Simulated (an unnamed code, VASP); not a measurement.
# Cross-check of Mo2N between VASP and the unnamed code

Aim: how closely do two programs agree when they are given the same cell, functional and k mesh? The cell is taken from a series of runs on this material, whose earlier steps may have relaxed, scaled, displaced or heated it; both programs get it as it stands.

Method: plane waves, with VASP 6.6.1 beside it; LDA, in the unnamed code.

**1. Set-up**

The cell holds 3 atoms: 1 N and 2 Mo. Its edges and angles: a = 2.758 Å, b = 2.758 Å, c = 28.600 Å, α = 90.0°, β = 90.0°, γ = 120.0°. Vacuum lies along c.

Coordinates:

```cif
data_structure
_symmetry_space_group_name_H-M 'P 1'
_symmetry_Int_Tables_number 1
_cell_length_a 2.7578
_cell_length_b 2.7578
_cell_length_c 28.6000
_cell_angle_alpha 90.000
_cell_angle_beta 90.000
_cell_angle_gamma 120.000
_cell_volume 188.38
loop_
_atom_site_label
_atom_site_type_symbol
_atom_site_fract_x
_atom_site_fract_y
_atom_site_fract_z
_atom_site_occupancy
N1 N 0.00000 0.00000 0.34965 1
Mo2 Mo 0.33333 0.66667 0.39760 1
Mo3 Mo 0.66667 0.33333 0.30171 1
```

**2. VASP: zone-centre phonons, LDA**

Second derivatives magnify differences that forces hide, and they need a tight electronic threshold.

Lines of VASP's logs that name or quote its potential files are left out.

INCAR

```
SYSTEM = Mo2N
PREC = Accurate
ENCUT = 600
EDIFF = 1E-08
NELM = 120
ISMEAR = 1
SIGMA = 0.15
LREAL = .FALSE.
ALGO = Normal
GGA = PW92
NBANDS = 22
LASPH = .TRUE.
LORBIT = 11
LWAVE = .FALSE.
LCHARG = .FALSE.
ISIF = 2
IBRION = 8
GGA_COMPAT = .FALSE.
NELMDL = -8
KPAR = 2
```

POSCAR

```
Mo2N
1.0
    2.7578474350      0.0000000000      0.0000000000
   -1.3789237175      2.3883659385      0.0000000000
    0.0000000000      0.0000000000     28.6000000000
N Mo
1 2
Direct
    0.0000000000      0.0000000000      0.3496503497
    0.3333333333      0.6666666667      0.3975955888
    0.6666666667      0.3333333333      0.3017051106
```

KPOINTS

```
Automatic mesh
0
Gamma
18 18 1
0 0 0
```

PAW data sets: N and Mo_sv (LDA family, release 64).

On the command line:

```sh
$ mpirun -np 2 vasp_std
```

Numbers of over 12 decimals in the logs are rounded to 6 here.

Output:

```text
[banner, memory and clock lines left out]
running    2 mpi-ranks, on    1 nodes
 distrk:  each k-point on    1 cores,    2 groups
 distr:  one band on    1 cores,    1 groups

 POSCAR found type information on POSCAR N Mo
 POSCAR found :  2 types and       3 ions
|                                                                             |
|               ----> ADVICE to this user running VASP <----                  |
|                                                                             |
|     You enforced a specific xc type in the INCAR file but a different       |
|     [... a line on the potential file left out ...]
|     I HOPE YOU KNOW WHAT YOU ARE DOING!                                     |
|                                                                             |

 LDA part: xc-table for (Slater(with rela. corr.)+PW92), standard interpolation
 POSCAR, INCAR and KPOINTS ok, starting setup
 FFT: planning ... GRIDC
 FFT: planning ... GRID_SOFT
 FFT: planning ... GRID
 WAVECAR not read
 entering main loop
       N       E                     dE             d eps       ncg     rms          rms(c)
DAV:   1     0.345166507230E+03    0.34517E+03   -0.19524E+04  2084   0.135E+03
DAV:   2    -0.140083181104E+02   -0.35917E+03   -0.34610E+03  1938   0.378E+02
DAV:   3    -0.346812654229E+02   -0.20673E+02   -0.19854E+02  2144   0.826E+01
DAV:   4    -0.352542598120E+02   -0.57299E+00   -0.56202E+00  1908   0.123E+01
DAV:   5    -0.352699235824E+02   -0.15664E-01   -0.15615E-01  2140   0.181E+00
DAV:   6    -0.352702297426E+02   -0.30616E-03   -0.30612E-03  1958   0.230E-01
DAV:   7    -0.352702365154E+02   -0.67728E-05   -0.67727E-05  2164   0.312E-02
DAV:   8    -0.352702366391E+02   -0.12374E-06   -0.12339E-06  1964   0.445E-03    0.330E+01
DAV:   9    -0.319028256360E+02    0.33674E+01   -0.21443E+01  1814   0.327E+01    0.854E+00
DAV:  10    -0.315371119037E+02    0.36571E+00   -0.37423E+00  1812   0.132E+01    0.806E+00
DAV:  11    -0.313764458664E+02    0.16067E+00   -0.77599E-01  1950   0.674E+00    0.914E-01
DAV:  12    -0.313727365313E+02    0.37093E-02   -0.37179E-02  1814   0.171E+00    0.414E-01
DAV:  13    -0.313718862133E+02    0.85032E-03   -0.24373E-03  2066   0.366E-01    0.938E-02
DAV:  14    -0.313719555596E+02   -0.69346E-04   -0.38334E-04  1950   0.151E-01    0.421E-02
[...]
DAV:  22    -0.313727295926E+02   -0.11930E-04   -0.68266E-07  1396   0.160E-03    0.708E-04
DAV:  23    -0.313727349015E+02   -0.53089E-05   -0.20894E-07  1464   0.112E-03    0.282E-04
DAV:  24    -0.313727367542E+02   -0.18527E-05   -0.46963E-08  1338   0.682E-04    0.255E-04
DAV:  25    -0.313727374722E+02   -0.71797E-06   -0.17603E-08  1182   0.377E-04    0.824E-05
DAV:  26    -0.313727376623E+02   -0.19018E-06   -0.36039E-09  1126   0.185E-04    0.406E-05
DAV:  27    -0.313727376993E+02   -0.36947E-07   -0.27213E-10  1036   0.106E-04    0.141E-05
DAV:  28    -0.313727377134E+02   -0.14102E-07    0.39038E-11  1018   0.642E-05    0.127E-05
DAV:  29    -0.313727377168E+02   -0.34165E-08    0.28855E-10   886   0.312E-05
   1 F= -.31372738E+02 E0= -.31372530E+02  d E =-.622870E-03
 Linear response reoptimize wavefunctions to high precision
DAV:   1    -0.313727377179E+02   -0.11141E-08    0.34699E-10  1048   0.166E-05
DAV:   2    -0.313727377179E+02    0.21828E-10    0.36752E-10   838   0.647E-06
 Linear response DOF=           4
 Linear response progress:
  Degree of freedom:   1/  4
       N       E                     dE             d eps       ncg     rms          rms(c)
RMM:   1    -0.234692328440E+00   -0.23469E+00    0.46398E-02  8465   0.237E+00
RMM:   2    -0.221654146959E+00    0.13038E-01   -0.17828E-02  6140   0.573E-01    0.288E-01
RMM:   3    -0.222697478751E+00   -0.10433E-02   -0.31814E-03  6422   0.209E-01    0.150E-01
RMM:   4    -0.224143260082E+00   -0.14458E-02   -0.77909E-04  6502   0.137E-01    0.274E-02
RMM:   5    -0.224166991810E+00   -0.23732E-04   -0.52076E-05  6783   0.320E-02    0.570E-03
RMM:   6    -0.224106685158E+00    0.60307E-04   -0.48155E-06  7352   0.106E-02    0.152E-03
RMM:   7    -0.224097331643E+00    0.93535E-05   -0.42149E-07  7011   0.254E-03    0.473E-04
RMM:   8    -0.224100204910E+00   -0.28733E-05   -0.63572E-08  7730   0.786E-04    0.174E-04
RMM:   9    -0.224101471874E+00   -0.12670E-05    0.15903E-08  7246   0.233E-04    0.752E-05
RMM:  10    -0.224101125382E+00    0.34649E-06    0.70895E-09  7738   0.100E-04    0.969E-06
RMM:  11    -0.224101149589E+00   -0.24207E-07    0.31139E-09  7529   0.267E-05    0.443E-06
RMM:  12    -0.224101174187E+00   -0.24598E-07   -0.19842E-09  7473   0.100E-05    0.116E-06
RMM:  13    -0.224101177258E+00   -0.30709E-08    0.27535E-10  6189   0.357E-06    0.528E-07
 first order change of Fermi-energy   0.75476E-03
 force on displaced ion       1 direction 1 :  -4.057   0.000   0.000
 Linear response progress:
  Degree of freedom:   2/  4
       N       E                     dE             d eps       ncg     rms          rms(c)
RMM:   1    -0.284727691118E+00   -0.28473E+00    0.13206E-01  3610   0.259E+00
RMM:   2    -0.270763058108E+00    0.13965E-01   -0.16800E-02  2426   0.635E-01    0.814E-01
RMM:   3    -0.271335026073E+00   -0.57197E-03   -0.39516E-03  2466   0.261E-01    0.462E-01
RMM:   4    -0.276208747006E+00   -0.48737E-02   -0.34220E-03  2616   0.283E-01    0.320E-01
RMM:   5    -0.272799959047E+00    0.34088E-02   -0.20260E-03  2555   0.218E-01    0.666E-02
RMM:   6    -0.272611410500E+00    0.18855E-03   -0.94523E-05  2291   0.551E-02    0.962E-03
RMM:   7    -0.272531528664E+00    0.79882E-04   -0.16063E-05  2605   0.188E-02    0.347E-03
RMM:   8    -0.272538232624E+00   -0.67040E-05   -0.12287E-06  2997   0.586E-03    0.152E-03
RMM:   9    -0.272537027681E+00    0.12049E-05   -0.35945E-07  2714   0.149E-03    0.342E-04
RMM:  10    -0.272537262788E+00   -0.23511E-06    0.22562E-08  2753   0.556E-04    0.198E-04
RMM:  11    -0.272537386564E+00   -0.12378E-06    0.20516E-07  2587   0.318E-04    0.917E-05
RMM:  12    -0.272537457549E+00   -0.70985E-07   -0.14153E-07  2907   0.165E-04    0.885E-05
RMM:  13    -0.272537400234E+00    0.57315E-07   -0.94140E-08  2977   0.266E-04    0.365E-05
RMM:  14    -0.272537280525E+00    0.11971E-06    0.12043E-07  2939   0.629E-05    0.149E-05
RMM:  15    -0.272537287982E+00   -0.74567E-08   -0.39996E-08  2899   0.685E-05    0.835E-06
 first order change of Fermi-energy  -0.37248E-02
 force on displaced ion       1 direction 3 :   0.000  -0.000 -19.757
 Linear response progress:
  Degree of freedom:   3/  4
       N       E                     dE             d eps       ncg     rms          rms(c)
RMM:   1    -0.803472938261E+00   -0.80347E+00   -0.11112E-01  7634   0.277E+01
RMM:   2    -0.630544543530E+00    0.17293E+00   -0.29232E-01  9825   0.403E+00    0.217E-01
RMM:   3    -0.633084312163E+00   -0.25398E-02   -0.19098E-02 13111   0.959E-01    0.120E-01
RMM:   4    -0.631735226464E+00    0.13491E-02   -0.11879E-03 14910   0.213E-01    0.433E-02
RMM:   5    -0.631517629168E+00    0.21760E-03   -0.19444E-04 15967   0.617E-02    0.807E-03
RMM:   6    -0.631640499930E+00   -0.12287E-03   -0.77109E-05 14765   0.256E-02    0.296E-03
RMM:   7    -0.631650328838E+00   -0.98289E-05   -0.96619E-05 15820   0.109E-02    0.231E-03
RMM:   8    -0.631701716297E+00   -0.51387E-04   -0.76027E-05 13772   0.755E-03    0.896E-04
RMM:   9    -0.631711706170E+00   -0.99899E-05   -0.39396E-05 15654   0.366E-03    0.126E-04
RMM:  10    -0.631709581532E+00    0.21246E-05   -0.24645E-05 15334   0.199E-03    0.113E-04
RMM:  11    -0.631709973943E+00   -0.39241E-06   -0.15539E-05 15628   0.120E-03    0.976E-05
RMM:  12    -0.631711902728E+00   -0.19288E-05   -0.98865E-06 14199   0.887E-04    0.213E-05
RMM:  13    -0.631712261895E+00   -0.35917E-06   -0.59085E-06 16632   0.521E-04    0.215E-05
RMM:  14    -0.631712723749E+00   -0.46185E-06   -0.38750E-06 14788   0.344E-04    0.835E-06
[...]
RMM:  20    -0.631713150419E+00   -0.62689E-07   -0.27981E-07 15196   0.355E-05    0.764E-06
RMM:  21    -0.631713178954E+00   -0.28534E-07   -0.17701E-07 15894   0.225E-05    0.663E-06
RMM:  22    -0.631713171849E+00    0.71047E-08   -0.11216E-07 10509   0.141E-05    0.785E-06
RMM:  23    -0.631713228001E+00   -0.56152E-07   -0.79668E-08 15513   0.143E-05    0.433E-06
RMM:  24    -0.631713248241E+00   -0.20240E-07   -0.48722E-08 15009   0.887E-06    0.288E-06
RMM:  25    -0.631713274139E+00   -0.25898E-07   -0.31099E-08 14896   0.713E-06    0.135E-06
RMM:  26    -0.631713285636E+00   -0.11496E-07   -0.18264E-08 13000   0.465E-06    0.495E-07
RMM:  27    -0.631713283807E+00    0.18284E-08   -0.13846E-08  6207   0.278E-06    0.538E-07
 first order change of Fermi-energy   0.20305E-03
 force on displaced ion       2 direction 1 :  -4.160   0.004   0.000
 Linear response progress:
  Degree of freedom:   4/  4
       N       E                     dE             d eps       ncg     rms          rms(c)
RMM:   1    -0.114058564677E+01   -0.11406E+01   -0.25842E-01  1761   0.278E+01
RMM:   2    -0.957790609159E+00    0.18280E+00   -0.31836E-01  2206   0.400E+00    0.649E-01
RMM:   3    -0.964012942880E+00   -0.62223E-02   -0.22536E-02  2781   0.993E-01    0.394E-01
RMM:   4    -0.975605844139E+00   -0.11593E-01   -0.11832E-02  2655   0.479E-01    0.616E-01
RMM:   5    -0.963510849894E+00    0.12095E-01   -0.42007E-03  2449   0.355E-01    0.246E-02
RMM:   6    -0.963570209182E+00   -0.59359E-04   -0.51952E-04  3171   0.877E-02    0.934E-03
RMM:   7    -0.963587807575E+00   -0.17598E-04   -0.49902E-05  3218   0.242E-02    0.584E-03
RMM:   8    -0.963607446325E+00   -0.19639E-04   -0.12448E-05  3179   0.980E-03    0.243E-03
RMM:   9    -0.963613422602E+00   -0.59763E-05   -0.40075E-06  3418   0.483E-03    0.111E-03
RMM:  10    -0.963612315488E+00    0.11071E-05    0.34028E-07  3163   0.221E-03    0.226E-04
RMM:  11    -0.963611906026E+00    0.40946E-06   -0.82041E-07  3619   0.110E-03    0.940E-05
RMM:  12    -0.963611769804E+00    0.13622E-06   -0.12604E-06  3108   0.648E-04    0.614E-05
RMM:  13    -0.963611860257E+00   -0.90453E-07   -0.64480E-07  3275   0.426E-04    0.366E-05
RMM:  14    -0.963611740470E+00    0.11979E-06   -0.57950E-07  2989   0.280E-04    0.221E-05
RMM:  15    -0.963611914312E+00   -0.17384E-06   -0.41906E-07  3247   0.192E-04    0.949E-06
RMM:  16    -0.963611993631E+00   -0.79320E-07   -0.26442E-07  3298   0.115E-04    0.686E-06
RMM:  17    -0.963612078754E+00   -0.85123E-07   -0.17566E-07  3356   0.824E-05    0.445E-06
RMM:  18    -0.963612137038E+00   -0.58284E-07   -0.11571E-07  3142   0.669E-05    0.259E-06
RMM:  19    -0.963612161412E+00   -0.24374E-07   -0.75943E-08  2855   0.457E-05    0.138E-06
RMM:  20    -0.963612179314E+00   -0.17902E-07   -0.50332E-08  3099   0.248E-05    0.106E-06
RMM:  21    -0.963612198811E+00   -0.19497E-07   -0.35805E-08  2915   0.195E-05    0.516E-07
RMM:  22    -0.963612202074E+00   -0.32630E-08   -0.19700E-08  2914   0.118E-05    0.645E-07
 first order change of Fermi-energy  -0.57828E+00
 force on displaced ion       2 direction 3 :   0.000  -0.000 -11.530
 Linear response finished
```

OUTCAR, selected parts (step 2):

```text
ion  position               nearest neighbor table
   1  0.000  0.000  0.350-   2 2.10   3 2.10   3 2.10   2 2.10   3 2.10   2 2.10
   2  0.333  0.667  0.398-   1 2.10   1 2.10   1 2.10   3 3.17   3 3.17   3 3.17
   3  0.667  0.333  0.302-   1 2.10   1 2.10   1 2.10   2 3.17   2 3.17   2 3.17

  LATTYP: Found a hexagonal cell.
 ALAT       =     2.7578474350
 C/A-ratio  =    10.3704068750

 Subroutine GETGRP returns: Found 12 space group operations
 (whereof  6 operations were pure point group operations)

The static configuration has the point symmetry C_3v.
 The point group associated with its full space group is D_3d.

 Found     37 irreducible k-points:

   k-points           NKPTS =     37   k-points in BZ     NKDIM =     37   number of bands    NBANDS=     22

   dimension x,y,z NGX =    24 NGY =   24 NGZ =  240
   dimension x,y,z NGXF=    48 NGYF=   48 NGZF=  480

   ENCUT  =  600.0 eV  44.10 Ry    6.64 a.u.   5.51  5.51 57.12*2*pi/ulx,y,z

   NELECT =      33.0000    total number of electrons

 k-points in reciprocal lattice and weights: Automatic mesh
   0.00000000  0.00000000  0.00000000       0.003
   0.05555556  0.00000000  0.00000000       0.019
   0.11111111  0.00000000  0.00000000       0.019
   0.16666667 -0.00000000  0.00000000       0.019
   0.22222222  0.00000000  0.00000000       0.019
   0.27777778  0.00000000  0.00000000       0.019
   0.33333333 -0.00000000  0.00000000       0.019
   0.38888889 -0.00000000  0.00000000       0.019
   0.44444444  0.00000000  0.00000000       0.019
[...]
0.33333333  0.27777778  0.00000000       0.037
   0.33333333  0.33333333  0.00000000       0.006

 average (electrostatic) potential at core
       1 -72.1897       2 -83.9916       3 -83.9916

  Total        0.2333583      0.2333583      0.1329230      0.0000000     -0.0000000     -0.0000000
  in kB        1.9847082      1.9847082      1.1305076      0.0000000     -0.0000000     -0.0000000
  external PRESSURE =       1.6999747 kB  Pullay stress =       0.0000000 kB

  energy-cutoff  :      600.00
  volume of cell :      188.38
      direct lattice vectors                 reciprocal lattice vectors
     2.757847435  0.000000000  0.000000000     0.362601639  0.209348154  0.000000000
    -1.378923717  2.388365938  0.000000000     0.000000000  0.418696308  0.000000000
     0.000000000  0.000000000 28.600000000     0.000000000  0.000000000  0.034965035

 POSITION                                       TOTAL-FORCE (eV/Angst)
 -----------------------------------------------------------------------------------
      0.00000      0.00000     10.00000         0.000000      0.000000      0.000000
     -0.00000      1.59224     11.37123        -0.000000      0.000000      0.064216
      1.37892      0.79612      8.62877         0.000000     -0.000000     -0.064216
 -----------------------------------------------------------------------------------
    total drift:                               -0.000000      0.000000     -0.000011

 Eigenvectors and eigenvalues of the dynamical matrix
 ----------------------------------------------------

   1 f  =   19.240819 THz   120.893630 2PiTHz  641.804634 cm-1    79.573597 meV
             X         Y         Z           dx          dy          dz
      0.000000  0.000000 10.000000     0.000000    0.000000    0.965192
     -0.000000  1.592244 11.371234     0.000000    0.000000   -0.184939
      1.378924  0.796122  8.628766    -0.000000   -0.000000   -0.184939

   2 f  =    8.716670 THz    54.768454 2PiTHz  290.756821 cm-1    36.049235 meV
             X         Y         Z           dx          dy          dz
      0.000000  0.000000 10.000000    -0.000001    0.965405   -0.000000
     -0.000000  1.592244 11.371234     0.000000   -0.184381   -0.000000
      1.378924  0.796122  8.628766     0.000000   -0.184381   -0.000000

   3 f  =    8.716670 THz    54.768454 2PiTHz  290.756821 cm-1    36.049235 meV
             X         Y         Z           dx          dy          dz
      0.000000  0.000000 10.000000     0.965405    0.000001   -0.000000
     -0.000000  1.592244 11.371234    -0.184381   -0.000000   -0.000000
      1.378924  0.796122  8.628766    -0.184381   -0.000000   -0.000000

   4 f  =    5.780863 THz    36.322233 2PiTHz  192.828831 cm-1    23.907717 meV
             X         Y         Z           dx          dy          dz
      0.000000  0.000000 10.000000    -0.000000   -0.000000   -0.000000
     -0.000000  1.592244 11.371234     0.000000    0.000000   -0.707107
      1.378924  0.796122  8.628766    -0.000000   -0.000000    0.707107

   5 f  =    4.003760 THz    25.156364 2PiTHz  133.551048 cm-1    16.558212 meV
             X         Y         Z           dx          dy          dz
      0.000000  0.000000 10.000000    -0.000000   -0.000000   -0.000000
     -0.000000  1.592244 11.371234     0.000015    0.707107    0.000000
      1.378924  0.796122  8.628766    -0.000015   -0.707107   -0.000000

   6 f  =    4.003760 THz    25.156364 2PiTHz  133.551048 cm-1    16.558212 meV
             X         Y         Z           dx          dy          dz
      0.000000  0.000000 10.000000    -0.000000   -0.000000   -0.000000
     -0.000000  1.592244 11.371234     0.707107   -0.000015   -0.000000
      1.378924  0.796122  8.628766    -0.707107    0.000015   -0.000000

   7 f/i=    0.000216 THz     0.001357 2PiTHz    0.007206 cm-1     0.000893 meV
             X         Y         Z           dx          dy          dz
      0.000000  0.000000 10.000000     0.172803    0.195274    0.000000
     -0.000000  1.592244 11.371234     0.452391    0.511220    0.000000
      1.378924  0.796122  8.628766     0.452391    0.511220    0.000000

   8 f/i=    0.000216 THz     0.001357 2PiTHz    0.007206 cm-1     0.000893 meV
             X         Y         Z           dx          dy          dz
      0.000000  0.000000 10.000000    -0.195274    0.172803    0.000000
     -0.000000  1.592244 11.371234    -0.511220    0.452391    0.000000
      1.378924  0.796122  8.628766    -0.511220    0.452391    0.000000

   9 f/i=    0.015244 THz     0.095782 2PiTHz    0.508491 cm-1     0.063045 meV
             X         Y         Z           dx          dy          dz
      0.000000  0.000000 10.000000     0.000000    0.000000   -0.261543
     -0.000000  1.592244 11.371234     0.000000    0.000000   -0.682494
      1.378924  0.796122  8.628766     0.000000    0.000000   -0.682494

 ELASTIC MODULI CONTR FROM IONIC RELAXATION (kBar)
 Direction    XX          YY          ZZ          XY          YZ          ZX
 --------------------------------------------------------------------------------
 XX        -533.3768   -438.7013   -449.2470     -0.0000     67.9444      0.0000
 YY        -438.7013   -533.3768   -449.2470     -0.0000    -67.9444      0.0000
 ZZ        -449.2470   -449.2470   -415.2401     -0.0000      0.0000      0.0000
 XY          -0.0000     -0.0000     -0.0000    -47.3377     -0.0000     81.5187
 YZ          67.9444    -67.9444      0.0000     -0.0000    -97.5213      0.0000
 ZX           0.0000      0.0000      0.0000     81.5187      0.0000   -140.3804
 --------------------------------------------------------------------------------
```

This run has no spin polarisation, so a moment on Mo, if there is one, isn't seen. Its electron count is odd, so without a moment it is a metal by construction.

[end of part 1 of 2]

[Lines on the potential files, build, host, timing and source positions are cut from VASP's logs without a mark.]

[Logs are printed without paths, hosts, clocks, repeated set-up lines and the standing remarks that a program may print on its own settings, such as how far it seeks lower states.]

[Hosts, paths, dates, database ids (printed as entryN), source tags and the programs' standing remarks are cut or masked in the printed files.]

[VASP runs that did not converge can be left out without a line of their own.]
